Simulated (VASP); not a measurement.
The system is TePb2Se.

```xyz
4
Lattice="0.0000 -3.1809 -3.1809 -3.1809 0.0000 -3.1809 3.1809 3.1809 -6.3617" Properties=species:S:1:pos:R:3 pbc="T T T"
Pb    0.0000    0.0000   -6.3617
Pb    0.0000    0.0000    0.0000
Te    0.0000    0.0000   -9.5426
Se    0.0000    0.0000   -3.1809
```

The cell comes from a database or a generator and needn't be the stable form of this composition.

| Property | Result |
| --- | --- |
| Program | VASP 6.6.1 |
| Task | relaxation of cell and atoms |
| Functional | LDA |
| Potentials or basis | VASP PAW LDA potentials, release 64 (Pb_d, Te, Se) |
| Cutoff | 600 eV |
| k mesh | 9 × 9 × 9 |
| Occupations | gaussian, width 0.02 eV |
| Spin | no spin polarisation |

At the start: pressure -2.9 GPa; volume 32.18 Å³/atom.

Question: How do energy, volume and symmetry change on relaxing?

Answer: Over 8 steps the energy falls by 45.2 meV/atom and the volume is 29.99 Å³/atom (-6.8 %); space group R-3m (No. 166, to 0.05 Å).

Step by step:
| step | energy change (eV) | largest force (eV/Å) | pressure (GPa) | volume (Å³) |
| --- | --- | --- | --- | --- |
| 1 | 0.0000 | 0.7246 | -2.92 | 128.73 |
| 2 | -0.1196 | 0.6533 | 1.07 | 118.12 |
| 3 | -0.1205 | 0.6605 | 0.73 | 118.84 |
| 4 | -0.1611 | 0.3697 | 0.50 | 119.05 |
| 5 | -0.1802 | 0.0033 | 0.28 | 119.31 |
| 6 | -0.1802 | 0.0096 | 0.28 | 119.32 |
| 7 | -0.1804 | 0.0050 | -0.21 | 120.42 |
| 8 | -0.1808 | 0.0012 | 0.00 | 119.95 |

Final structure:
```xyz
4
Lattice="0.0000 -3.1073 -3.1073 -3.1073 0.0000 -3.1073 3.1053 3.1053 -6.2126" Properties=species:S:1:pos:R:3 pbc="T T T"
Pb   -0.0706   -0.0706   -6.1439
Pb   -3.0376   -3.0376   -6.2842
Te   -0.0015   -0.0015   -9.3203
Se   -0.0005   -0.0005   -3.1068
```

Run time: the LDA cell relaxation behind this (4 atoms in its input) needed 13 min on one MPI rank of Intel Xeon 6975P-C (Granite Rapids). The command was `mpirun -np 1 vasp_std > vasp.out`. The host was shared, so the time is rough.
